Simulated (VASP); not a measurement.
AlN (relaxed from the zinc blende structure, space group F-43m) is relaxed at rising pressure, each step from the one before. Symmetry mostly holds the structure type, and other phases were not tried. The mesh follows the cell, and a change of mesh leaves a small step in the series.

Given:

AlN is modelled in the cubic space group F-43m (No. 216), the zinc blende structure, Pearson symbol cF8. Cell: a = b = c = 4.378 Å, α = β = γ = 90.00°. Al on 4a is coordinated by 4 N at 1.896 Å (tetrahedral). N on 4d is surrounded by 4 Al at 1.896 Å (tetrahedral). (Neighbours: up to the widest gap in distance over summed covalent radii, below 1.35, at either atom; cation-cation and far metal-metal contacts left out.)
(The calculation used a cell of 2 atoms; values per cell refer to that cell.)

These are PBEsol GGA, VASP's PBE PAW potentials (set 64) (plane waves; VASP) values and carry that method's errors. Numerical set-up: 620 eV cut-off, 10×10×10 Γ-centred mesh, Gaussian smearing of 0.050 eV, potentials Al N.

```json
[
 {"P (GPa)": "0", "V (Å³/atom)": "10.49", "H − H(0) (eV/atom)": "0.000", "space group": "F-43m", "k-mesh": "10×10×10"},
 {"P (GPa)": "5", "V (Å³/atom)": "10.23", "H − H(0) (eV/atom)": "0.323", "space group": "F-43m", "k-mesh": "10×10×10"},
 {"P (GPa)": "10", "V (Å³/atom)": "10.01", "H − H(0) (eV/atom)": "0.640", "space group": "F-43m", "k-mesh": "11×11×11"},
 {"P (GPa)": "20", "V (Å³/atom)": "…", "H − H(0) (eV/atom)": "…", "space group": "F-43m", "k-mesh": "11×11×11"},
 {"P (GPa)": "30", "V (Å³/atom)": "…", "H − H(0) (eV/atom)": "…", "space group": "F-43m", "k-mesh": "11×11×11"},
 {"P (GPa)": "45", "V (Å³/atom)": "8.91", "H − H(0) (eV/atom)": "2.698", "space group": "F-43m", "k-mesh": "11×11×11"}
]
```

Problem. Some entries are withheld; supply them.

Solution. 
- 30, V (Å³/atom): 9.32
- 30, H − H(0) (eV/atom): 1.845
- 20, V (Å³/atom): 9.64
- 20, H − H(0) (eV/atom): 1.253

Pressures at which the relaxation failed are left out.

The structure was generated: AlN was put into the zinc blende type (F-43m), which need not be its known phase.
